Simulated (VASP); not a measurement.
Data:

```
CELL_PARAMETERS angstrom
      2.49375    -2.47205     0.00068
      2.49375     2.47205     0.00068
     -1.86124     0.00000     5.18839
ATOMIC_POSITIONS crystal
  Na 0.32484 0.32484 0.69105
  Na 0.67516 0.67516 0.30895
  C  0.00000 0.00000 0.00000
  N  0.15626 0.15626 0.22833
  N  0.84374 0.84374 0.77167
```

These are r2SCAN meta-GGA, VASP's PBE PAW potentials (set 64) (plane waves; VASP 6.6.1) values and carry that method's errors. Settings: 520 eV cut-off, 7×7×5 Γ-centred mesh, tetrahedra with Blöchl corrections, potentials Na_pv C N.

The cores are frozen, which limits the accuracy of field gradients.

Give the principal components of the electric field gradient (V/Å²) and the asymmetry η at each nucleus.

| atom | Vxx | Vyy | Vzz | η |
|---|---|---|---|---|
| Na1 | -5.4 | -3.8 | 9.3 | 0.17 |
| Na2 | -5.4 | -3.8 | 9.3 | 0.17 |
| C3 | 29.7 | 29.2 | -58.9 | 0.01 |
| N4 | -7.4 | -3.9 | 11.2 | 0.31 |
| N5 | -7.4 | -3.9 | 11.2 | 0.31 |

The structure comes from a computed database's Na2CN2 entry (C2/m); how it stands against other phases isn't given here. It was relaxed first.
